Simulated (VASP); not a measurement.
Na2S (antifluorite):

```
CELL_PARAMETERS angstrom
      0.00000     3.27000     3.27000
      3.27000     0.00000     3.27000
      3.27000     3.27000     0.00000
ATOMIC_POSITIONS crystal
  Na 0.25000 0.25000 0.25000
  Na 0.75000 0.75000 0.75000
  S  0.00000 0.00000 0.00000
```

The lowest empty band near Γ, direction [100], from mBJ (TB09) with spin-orbit coupling in VASP (PAW); its two spin partners are averaged. The gap over the points computed is 4.78 eV, and the next band on that side lies 4.55 eV away at the edge.

Run with 400 eV cut-off, 7×7×7 Γ-centred mesh, Gaussian smearing of 0.050 eV, potentials Na_pv S.

| distance from the edge in k (1/Å) | distance in energy (meV) |
|---|---|
| 0.025 | 5.4 |
| 0.035 | 10.6 |
| 0.050 | 21.6 |
| 0.070 | 42.2 |

Task: Fit E(1 + αE) = ħ²k²/2m* (ħ²/2m0 = 3.810 eV Å²) and predict the row at 0.095 1/Å.

Result: The rows don't resolve α, so a parabola serves: the electron mass is m* = 0.442 m0, and so 77.8 meV. The run gave 77.2 meV, -0.6 meV from the fit.

Left out are points under 3 meV from the edge, since the levels carry 0.1 meV, and points farther than half the way to the next band.

The compound is Na2S in the antifluorite structure. The cell was not relaxed at this level.
